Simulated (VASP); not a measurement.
# PRh2N (alpha-NaFeO2 type (invented)) (R-3m) in VASP: a series of runs

The runs below take PRh2N (alpha-NaFeO2 type (invented)) through single point, with PBE.

All numbers are computed with VASP 6.6.1; they aren't measurements. Logs are shortened: lines on timing, memory, paths and dates and some standing lists are left out, and cuts for length are marked.

## (1) The cell of the first run

It takes space group R-3m (No. 166, trigonal). Conventional cell: a = 3.323 Å, b = 3.323 Å, c = 16.281 Å, α = 90.00°, β = 90.00°, γ = 120.00°. Within 3.1 Å of N (site symmetry -3m) lie 6 Rh at 2.35 Å. P (site symmetry -3m) has 6 Rh at 2.35 Å within 3.1 Å. Within 3.1 Å of Rh (site symmetry 3m) lie 3 N at 2.35 Å and 3 P at 2.35 Å.

## (2) Single point, PBE

INCAR

```
SYSTEM = PRh2N
  ALGO = Normal
  EDIFF = 1E-7
  ENCUT = 520
  GGA = PE
  ISIF = 2
  ISMEAR = 0
  LASPH = .True.
  LCHARG = .False.
  LREAL = .False.
  LWAVE = .False.
  NBANDS = 28
  NELM = 80
  PREC = Accurate
  SIGMA = 0.1
```

KPOINTS

```
k-points
0
Gamma
  6 6 6
  0 0 0
```

POSCAR

```
PRh2N
1.0
    1.6617010000      0.9593830000      5.4270930000
   -1.6617010000      0.9593830000      5.4270930000
    0.0000000000     -1.9187670000      5.4270930000
N P Rh
1 1 2
Direct
    1.0000000000      0.0000000000      0.0000000000
    0.5000000000      0.5000000000      0.5000000000
    0.2500000000      0.2500000000      0.2500000000
    0.7500000000      0.7500000000      0.7500000000
```

Potentials or basis: VASP PAW PBE potentials, release 64 (N, P, Rh_pv).

The run is started by

```bash
$ cat potpaw_PBE.64/N/POTCAR potpaw_PBE.64/P/POTCAR potpaw_PBE.64/Rh_pv/POTCAR > POTCAR
$ mpirun -np 1 vasp_std > vasp.out
```

OUTCAR:

```text
SYSTEM = PRh2N
   EDIFF = 1E-7
   ENCUT = 520
   GGA = PE
   ISIF = 2
   ISMEAR = 0
   LASPH = .True.
   LREAL = .False.
   NELM = 80
   PREC = Accurate

 ion  position               nearest neighbor table
   1  0.000  0.000  0.000-   4 2.35   3 2.35   4 2.35   4 2.35   3 2.35   3 2.35
   2  0.500  0.500  0.500-   3 2.35   4 2.35   3 2.35   3 2.35   4 2.35   4 2.35
   3  0.250  0.250  0.250-   1 2.35   2 2.35   1 2.35   1 2.35   2 2.35   2 2.35   4 3.32   4 3.32
                             4 3.32   4 3.32   4 3.32   4 3.32
   4  0.750  0.750  0.750-   2 2.35   1 2.35   2 2.35   2 2.35   1 2.35   1 2.35   3 3.32   3 3.32
                             3 3.32   3 3.32   3 3.32   3 3.32

  LATTYP: Found a trigonal (rhomboedric) cell.
 ALAT       =     5.7563012764
 COS(alpha) =     0.8333333425

  Lattice vectors:

 A1 = (   1.6617010000,   0.9593830000,   5.4270930000)
 A2 = (  -1.6617010000,   0.9593830000,   5.4270930000)
 A3 = (   0.0000000000,  -1.9187670000,   5.4270930000)

Analysis of symmetry for initial positions (statically):
=====================================================================
 Subroutine PRICEL returns:
 Original cell was already a primitive cell.

 Routine SETGRP: Setting up the symmetry group for a
 trigonal (rhombohedral) supercell.

 Subroutine GETGRP returns: Found 12 space group operations
 (whereof 12 operations were pure point group operations)
 out of a pool of 12 trial point group operations.

The static configuration has the point symmetry D_3d.

Analysis of symmetry for dynamics (positions and initial velocities):
=====================================================================
 Subroutine PRICEL returns:
 Original cell was already a primitive cell.

 Routine SETGRP: Setting up the symmetry group for a
 trigonal (rhombohedral) supercell.

 Subroutine GETGRP returns: Found 12 space group operations
 (whereof 12 operations were pure point group operations)
 out of a pool of 12 trial point group operations.

The dynamic configuration has the point symmetry D_3d.

 Subroutine INISYM returns: Found 12 space group operations
 (whereof 12 operations are pure point group operations),
 and found     1 'primitive' translations

----------------------------------------------------------------------------------------

                                     Primitive cell

  volume of cell :      51.9115
[... 92 lines left out ...]
   NELM   =     80;   NELMIN=  2; NELMDL= -5     # of ELM steps
   EDIFF  = 0.1E-06   stopping-criterion for ELM
   LREAL  =      F    real-space projection
   EDIFFG = 0.1E-05   stopping-criterion for IOM
   NSW    =      0    number of steps for IOM
   IBRION =     -1    ionic relax: 0-MD 1-quasi-New 2-CG
   NFREE  =      0    steps in history (QN), initial steepest desc. (CG)
   ISIF   =      2    stress and relaxation
   ISYM   =      2    0-nonsym 1-usesym 2-fastsym
   POTIM  = 0.5000    time-step for ionic-motion
   TEBEG  =    0.0;   TEEND  =   0.0 temperature during run
   PSTRESS=    0.0 pullay stress
   NELECT =      40.0000    total number of electrons
   NUPDOWN=      -1.0000    fix difference up-down
   EMIN   =  10.00;   EMAX   =-10.00  energy-range for DOS
   EFERMI =   0.00;   METHOD = LEGACY
   ISMEAR =     0;   SIGMA  =   0.10  broadening in eV -4-tet -1-fermi 0-gaus
   EFERMI_NEDOS =   21; number of points for ismear=-14 and -15
   IALGO  =     38    algorithm
   IMIX   =      4    mixing-type and parameters
     AMIX     =   0.40;   BMIX     =  1.00
     AMIX_MAG =   1.60;   BMIX_MAG =  1.00
  volume/ion in A,a.u.               =      12.98        87.58
  Fermi-wavevector in a.u.,A,eV,Ry     =   1.500860  2.836215 30.648239  2.252582
  Thomas-Fermi vector in A             =   2.612306
   LORBIT       =      0    0 simple, 1 ext, 2 COOP (PROOUT), +10 PAW based schemes
   GGA     = PE    functional components
   LHFCALC =     F    Hartree Fock is set to
   AEXX    =    0.0000 exact exchange contribution
   IVDW    =     0    specifies the selected vdW correction
   LEPSILON=     F    determine dielectric tensor
   LRPA    =     F    only Hartree local field effects (RPA)
 non-spin polarized calculation
 Gauss-broadening in eV      SIGMA  =   0.10
  energy-cutoff  :      520.00
  volume of cell :       51.91
 maximum number of plane-waves:      1425
 NGX is ok and might be reduce to    48
   NGX = 21   NGY = 21   NGZ = 21

 number of electron      39.9999999 magnetization

 Free energy of the ion-electron system (eV)
  ---------------------------------------------------
  ext. energy  EPLUGINS =         0.00000000
  ---------------------------------------------------
  free energy    TOTEN  =       -26.27217277 eV

  energy without entropy =      -26.24764678  energy(sigma->0) =      -26.25990977

 E-fermi :   9.3098     XC(G=0): -12.5929

 val. band max:        9.3054640852   @ k =  -0.3333   0.3333   0.0000
 cond. band min:       9.3142995287   @ k =   0.3333   0.1667   0.1667
 fundamental gap:      0.0088354435
 Fermi energy:         9.3097835413

 k-point     1 :       0.0000    0.0000    0.0000
  band No.  band energies     occupation
      1     -37.0433      2.00000
      2     -36.9592      2.00000
      3     -36.9545      2.00000
      4     -36.9545      2.00000
      5     -36.9431      2.00000
      6     -36.9431      2.00000
[... 733 lines left out ...]
     27      17.8429      0.00000
     28      19.2559      0.00000

 [... further k-points ...]

------------------------ aborting loop because EDIFF is reached ----------------------------------------

  FORCE on cell =-STRESS in cart. coord.  units (eV):
  Direction    XX          YY          ZZ          XY          YZ          ZX
  --------------------------------------------------------------------------------------
  -------------------------------------------------------------------------------------
  Total       -1.7710717     -1.7710710     -2.1180900      0.0000000      0.0000001      0.0000000
  in kB      -54.6617044    -54.6616832    -65.3719474      0.0000000      0.0000040      0.0000000
  external PRESSURE =     -58.2317783 kB  Pullay stress =       0.0000000 kB

 VOLUME and BASIS-vectors are now :
 -----------------------------------------------------------------------------
  energy-cutoff  :      520.00
  volume of cell :       51.91
      direct lattice vectors                 reciprocal lattice vectors
     1.661701000  0.959383000  5.427093000     0.300896491  0.173722704  0.061420247
    -1.661701000  0.959383000  5.427093000    -0.300896491  0.173722704  0.061420247
     0.000000000 -1.918767000  5.427093000     0.000000000 -0.347445408  0.061420215

 POSITION                                       TOTAL-FORCE (eV/Angst)
 -----------------------------------------------------------------------------------
      0.00000      0.00000      0.00000        -0.000000     -0.000000     -0.000000
      0.00000     -0.00000      8.14064         0.000000     -0.000000     -0.000000
      0.00000     -0.00000      4.07032        -0.000000     -0.000000      0.288775
      0.00000     -0.00000     12.21096        -0.000000      0.000000     -0.288775
 -----------------------------------------------------------------------------------
    total drift:                                0.000000      0.000000     -0.000000

  FREE ENERGIE OF THE ION-ELECTRON SYSTEM (eV)
  ---------------------------------------------------
  free  energy   TOTEN  =       -26.2721727745 eV

  energy  without entropy=      -26.2476467753  energy(sigma->0) =      -26.25990977
```

OSZICAR:

```text
N       E                     dE             d eps       ncg     rms          rms(c)
DAV:   1     0.402484064903E+03    0.40248E+03   -0.23703E+04  1800   0.152E+03
DAV:   2    -0.121620903221E+02   -0.41465E+03   -0.40412E+03  1944   0.446E+02
DAV:   3    -0.284288800862E+02   -0.16267E+02   -0.15888E+02  2076   0.882E+01
DAV:   4    -0.286657889440E+02   -0.23691E+00   -0.23626E+00  1972   0.108E+01
DAV:   5    -0.286689123014E+02   -0.31234E-02   -0.31228E-02  2072   0.124E+00    0.200E+01
DAV:   6    -0.295665122458E+02   -0.89760E+00   -0.22879E+01  2304   0.390E+01    0.166E+01
DAV:   7    -0.262835642949E+02    0.32829E+01   -0.15886E+01  2284   0.213E+01    0.639E+00
DAV:   8    -0.262869697738E+02   -0.34055E-02   -0.81324E-01  1968   0.547E+00    0.327E+00
DAV:   9    -0.262725826004E+02    0.14387E-01   -0.84568E-02  1964   0.220E+00    0.599E-01
DAV:  10    -0.262721915819E+02    0.39102E-03   -0.37912E-03  2032   0.394E-01    0.357E-01
DAV:  11    -0.262722362425E+02   -0.44661E-04   -0.17238E-03  1992   0.289E-01    0.583E-02
DAV:  12    -0.262721806709E+02    0.55572E-04   -0.19186E-04  1988   0.125E-01    0.189E-02
DAV:  13    -0.262721730061E+02    0.76648E-05   -0.13235E-05  2004   0.264E-02    0.482E-03
DAV:  14    -0.262721727124E+02    0.29362E-06   -0.16245E-06  2008   0.774E-03    0.293E-03
DAV:  15    -0.262721727745E+02   -0.62031E-07   -0.29455E-07  1744   0.426E-03
   1 F= -.26272173E+02 E0= -.26259910E+02  d E =-.245260E-01
```

It took 54 s on 1 thread of Intel Xeon 6975P-C (Granite Rapids), shared host; peak memory 0.34 GiB.

What came out:

| Property | Result |
| --- | --- |
| Free energy | -26.2722 eV |
| Pressure | -5.8 GPa |
| Largest force | 0.289 eV/Å |
| Band gap on the k mesh | zero (bands 20 and 21 overlap by 0.68 eV) |

Forces in eV/Å, atoms in the order of the input:
```
N    0.000  0.000  0.000
P    0.000  0.000  0.000
Rh   0.000  0.000  0.289
Rh   0.000  0.000 -0.289
```

Caveat: the k points lie up to 0.37 Å⁻¹ apart, too coarse for converged energies and pressures of a metal.

## (3) Single point, PBE

This run uses another cell than the first one, of 11.87 Å³/atom.

INCAR

```
PREC = Accurate
ENCUT = 520
EDIFF = 1E-6
ISMEAR = 0
SIGMA = 0.1
LREAL = False
LASPH = True
NELM = 100
ALGO = Normal
ISIF = 2
LWAVE = False
LCHARG = True
GGA = PE
LELF = True
LVHAR = True
NBANDS = 28
```

KPOINTS

```
Automatic mesh
0
Gamma
  15 15 15
```

POSCAR

```
PRh2N
1.0
    1.4634034398      0.8448961733      6.4027181308
   -1.4634034398      0.8448961733      6.4027181308
    0.0000000000     -1.6897929364      6.4027180530
N P Rh
1 1 2
Direct
    1.0000000000      0.0000000000      0.0000000000
    0.5000000000      0.5000000000      0.5000000000
    0.2566063730      0.2566063730      0.2566063730
    0.7433936270      0.7433936270      0.7433936270
```

Potentials or basis: VASP PAW PBE potentials, release 64 (N, P, Rh_pv).

The run is started by

```bash
$ cat potpaw_PBE.64/N/POTCAR potpaw_PBE.64/P/POTCAR potpaw_PBE.64/Rh_pv/POTCAR > POTCAR
$ mpirun -np 1 vasp_std > vasp.out
```

Run time: 11 min. Hardware: 1 thread of Intel Xeon 6975P-C (Granite Rapids), shared host; peak memory 0.65 GiB.

Results (log left out):

* Free energy: -26.8823 eV
* Pressure: 0.0 GPa
* Largest force: 0.021 eV/Å
* Band gap on the k mesh: zero (bands 20 and 21 overlap by 0.52 eV)

Forces on the atoms (eV/Å):
```
N    0.000  0.000  0.000
P    0.000  0.000  0.000
Rh   0.000  0.000  0.021
Rh   0.000  0.000 -0.021
```

Stress tensor (GPa, compression positive):
```
-0.03  0.00  0.00
 0.00 -0.03  0.00
 0.00  0.00  0.10
```

Levels at points of the mesh, in eV from the Fermi level:
```
           k point  band 17  band 18  band 19  band 20  band 21  band 22  band 23  band 24
(0.00, 0.00, 0.00)    -2.34    -1.99    -1.99    -1.94     0.38     0.38     4.08     4.86
```
